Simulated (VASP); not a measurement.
All values below come from MS2 meta-GGA, VASP's PBE PAW potentials (set 64) (plane waves; VASP).

VASP ran on this input.

### POSCAR
```
HfS2
1
    1.8108326513    -3.1364539420     0.0000000000
    1.8108326513     3.1364539420    -0.0000000000
   -0.0000000000     0.0000000000     6.1955474291
Hf S
1 2
Direct
  1.0000000000   0.0000000000   0.0000000000
  0.3333330000   0.6666670000   0.2316593086
  0.6666670000   0.3333330000   0.7683406914
```

KPOINTS_OPT:
```
k-points along high-symmetry lines
6
Line-mode
Reciprocal
  0.000000   0.000000   0.000000 ! GAMMA
  0.500000   0.000000   0.000000 ! M

  0.500000   0.000000   0.000000 ! M
  0.333333   0.333333   0.000000 ! K

  0.333333   0.333333   0.000000 ! K
  0.000000   0.000000   0.000000 ! GAMMA

  0.000000   0.000000   0.000000 ! GAMMA
  0.000000   0.000000   0.500000 ! A

  0.000000   0.000000   0.500000 ! A
  0.500000   0.000000   0.500000 ! L

  0.500000   0.000000   0.500000 ! L
  0.333333   0.333333   0.500000 ! H

  0.333333   0.333333   0.500000 ! H
  0.000000   0.000000   0.500000 ! A

  0.500000   0.000000   0.500000 ! L
  0.500000   0.000000   0.000000 ! M

  0.333333   0.333333   0.500000 ! H
  0.333333   0.333333   0.000000 ! K
```

**KPOINTS**
```
Automatic
0
Gamma
 8 8 4
0 0 0
```

### INCAR
```
SYSTEM = HfS2
PREC = Accurate
ENCUT = 520
EDIFF = 1E-7
NELM = 100
ALGO = Normal
LREAL = .FALSE.
LASPH = .TRUE.
ISMEAR = -5
METAGGA = MS2
LMIXTAU = .TRUE.
LMAXMIX = 6
LWAVE = .FALSE.
LCHARG = .FALSE.
LORBIT = 11
NEDOS = 601
ISIF = 2
LEFG = .TRUE.
```

POTCAR, in this order: Hf_pv S (PBE.64 set). Program: vasp_std.

Output of the run:

File OUTCAR:
```
 ion  position               nearest neighbor table
   1  0.000  0.000  0.000-   2 2.54   3 2.54   3 2.54   2 2.54   3 2.54   2 2.54
   2  0.333  0.667  0.232-   1 2.54   1 2.54   1 2.54
   3  0.667  0.333  0.768-   1 2.54   1 2.54   1 2.54
  LATTYP: Found a hexagonal cell.
 ALAT       =     3.6216651172
 C/A-ratio  =     1.7106903119
 Subroutine PRICEL returns:
 Original cell was already a primitive cell.
 Subroutine GETGRP returns: Found 12 space group operations
The static configuration has the point symmetry D_3d.
The dynamic configuration has the point symmetry D_3d.
 Subroutine INISYM returns: Found 12 space group operations
 Subroutine IBZKPT returns following result:
 Found     35 irreducible k-points:

 Following reciprocal coordinates:
            Coordinates               Weight
  0.000000  0.000000  0.000000      1.000000
  0.125000  0.000000  0.000000      6.000000
  0.250000  0.000000  0.000000      6.000000
  0.375000  0.000000  0.000000      6.000000
  0.500000  0.000000  0.000000      3.000000
  0.125000  0.125000  0.000000      6.000000
  0.250000  0.125000  0.000000     12.000000
  0.375000  0.125000  0.000000     12.000000
  0.250000  0.250000  0.000000      6.000000
  0.375000  0.250000  0.000000      6.000000
  0.000000  0.000000  0.250000      2.000000
  0.125000  0.000000  0.250000      6.000000
  0.000000  0.125000  0.250000      6.000000
  0.250000  0.000000  0.250000      6.000000
  0.000000  0.250000  0.250000      6.000000
  0.375000  0.000000  0.250000      6.000000
  0.000000  0.375000  0.250000      6.000000
  0.500000  0.000000  0.250000      6.000000
  0.125000  0.125000  0.250000     12.000000
  0.250000  0.125000  0.250000     12.000000
 -0.125000  0.375000  0.250000     12.000000
  0.375000  0.125000  0.250000     12.000000
...
```

OSZICAR:
```
       N       E                     dE             d eps       ncg     rms          rms(c)
DAV:   1     0.771405126815E+02    0.77141E+02   -0.10486E+04  1050   0.123E+03
DAV:   2    -0.332753802026E+02   -0.11042E+03   -0.10886E+03  1344   0.252E+02
DAV:   3    -0.386612572742E+02   -0.53859E+01   -0.53733E+01  1456   0.502E+01
DAV:   4    -0.387210557552E+02   -0.59798E-01   -0.59778E-01  1366   0.607E+00
DAV:   5    -0.387224460933E+02   -0.13903E-02   -0.13901E-02  1470   0.821E-01    0.623E+01
DAV:   6    -0.221911289349E+02    0.16531E+02   -0.11455E+01  1050   0.337E+01    0.309E+01
DAV:   7    -0.151015525158E+02    0.70896E+01   -0.64695E+00  1330   0.234E+01    0.800E+00
DAV:   8    -0.157903820410E+02   -0.68883E+00   -0.13615E+00  1190   0.110E+01    0.117E+01
DAV:   9    -0.157992169234E+02   -0.88349E-02   -0.25618E-02  1620   0.140E+00    0.121E+01
DAV:  10    -0.155704437725E+02    0.22877E+00   -0.43853E-01  1085   0.718E+00    0.500E+00
DAV:  11    -0.158461397473E+02   -0.27570E+00   -0.37778E-01  1221   0.595E+00    0.782E+00
DAV:  12    -0.158305410493E+02    0.15599E-01   -0.12750E-01  1081   0.344E+00    0.411E+00
DAV:  13    -0.158624860044E+02   -0.31945E-01   -0.12035E-02  1106   0.126E+00    0.488E+00
DAV:  14    -0.158683877729E+02   -0.59018E-02   -0.10582E-03  1544   0.290E-01    0.529E+00
DAV:  15    -0.158817032811E+02   -0.13316E-01   -0.76510E-03  1134   0.888E-01    0.622E+00
DAV:  16    -0.158838168091E+02   -0.21135E-02   -0.14466E-03  1506   0.343E-01    0.689E+00
DAV:  17    -0.158844823128E+02   -0.66550E-03   -0.70858E-05  1477   0.761E-02    0.704E+00
DAV:  18    -0.158776105538E+02    0.68718E-02   -0.56369E-03  1242   0.670E-01    0.618E+00
DAV:  19    -0.158747506878E+02    0.28599E-02   -0.25970E-03  1344   0.342E-01    0.510E+00
DAV:  20    -0.158751683927E+02   -0.41770E-03   -0.15155E-03  1254   0.377E-01    0.445E+00
DAV:  21    -0.158707203700E+02    0.44480E-02   -0.14247E-02  1295   0.797E-01    0.198E+00
DAV:  22    -0.158696516881E+02    0.10687E-02   -0.59571E-03  1348   0.556E-01    0.622E-01
DAV:  23    -0.158697699399E+02   -0.11825E-03   -0.32872E-04  1435   0.175E-01    0.315E-01
DAV:  24    -0.158699114692E+02   -0.14153E-03   -0.83808E-05  1271   0.906E-02    0.190E-01
DAV:  25    -0.158699254808E+02   -0.14012E-04   -0.18352E-05  1451   0.427E-02    0.637E-02
DAV:  26    -0.158699453894E+02   -0.19909E-04   -0.19063E-05  1246   0.456E-02    0.156E-02
DAV:  27    -0.158699394503E+02    0.59392E-05   -0.99139E-07  1470   0.100E-02    0.565E-03
DAV:  28    -0.158699425824E+02   -0.31322E-05   -0.12850E-07   982   0.395E-03    0.221E-03
DAV:  29    -0.158699410624E+02    0.15201E-05   -0.63469E-08   749   0.194E-03    0.189E-03
DAV:  30    -0.158699427386E+02   -0.16763E-05   -0.69459E-08   854   0.297E-03    0.145E-03
DAV:  31    -0.158699422401E+02    0.49859E-06   -0.38036E-09   651   0.581E-04    0.713E-04
DAV:  32    -0.158699426330E+02   -0.39294E-06   -0.12203E-08   644   0.116E-03    0.436E-04
DAV:  33    -0.158699420281E+02    0.60489E-06   -0.33622E-09   630   0.742E-04    0.565E-04
DAV:  34    -0.158699421315E+02   -0.10339E-06   -0.80188E-10   637   0.236E-04    0.211E-04
DAV:  35    -0.158699420500E+02    0.81517E-07   -0.41588E-10   630   0.173E-04
   1 F= -.15869942E+02 E0= -.15869942E+02  d E =0.000000E+00
       N       E                     dE             ncg
       N       E                     dE             ncg
```

**OUTCAR**
```
------------------------ aborting loop because EDIFF is reached ----------------------------------------
  FORCE on cell =-STRESS in cart. coord.  units (eV):
  Direction    XX          YY          ZZ          XY          YZ          ZX
  --------------------------------------------------------------------------------------
  Total       -0.0510383     -0.0510383      0.0355265      0.0000000      0.0000000     -0.0000000
  in kB       -1.1619299     -1.1619297      0.8087911      0.0000000      0.0000000     -0.0000000
  external PRESSURE =      -0.5050229 kB  Pullay stress =       0.0000000 kB
  volume of cell :       70.38
      direct lattice vectors                 reciprocal lattice vectors
     1.810832651 -3.136453942  0.000000000     0.276116073 -0.159415700  0.000000000
     1.810832651  3.136453942  0.000000000     0.276116073  0.159415700  0.000000000
     0.000000000  0.000000000  6.195547429     0.000000000  0.000000000  0.161406238
 POSITION                                       TOTAL-FORCE (eV/Angst)
 -----------------------------------------------------------------------------------
      0.00000      0.00000      0.00000         0.000000     -0.000000      0.000000
      1.81083      1.04549      1.43526         0.000000      0.000000     -0.002626
      1.81083     -1.04549      4.76029        -0.000000     -0.000000      0.002626
 -----------------------------------------------------------------------------------
    total drift:                                0.000000      0.000000      0.000000
  FREE ENERGIE OF THE ION-ELECTRON SYSTEM (eV)
  ---------------------------------------------------
  free  energy   TOTEN  =       -15.8699420500 eV

  energy  without entropy=      -15.8699420500  energy(sigma->0) =      -15.86994205

 total charge

# of ion       s       p       d       tot
------------------------------------------
    1        0.277   6.534   1.422   8.232
    2        1.329   2.458   0.000   3.787
    3        1.329   2.458   0.000   3.787
--------------------------------------------------
tot          2.934  11.451   1.422  15.806

 Electric field gradients after diagonalization (V/A^2)
 (convention: |V_zz| > |V_xx| > |V_yy|)
----------------------------------------------------------------------
 ion       V_xx      V_yy      V_zz     asymmetry (V_yy - V_xx)/ V_zz
----------------------------------------------------------------------
   1      12.938    12.934   -25.872       0.000
   2       1.808     1.807    -3.615       0.000
   3       1.808     1.807    -3.615       0.000
```
(Selected blocks of OUTCAR.)

The compound is HfS2 in the 1T layered structure. It was relaxed first, which changed the volume by +5 %.
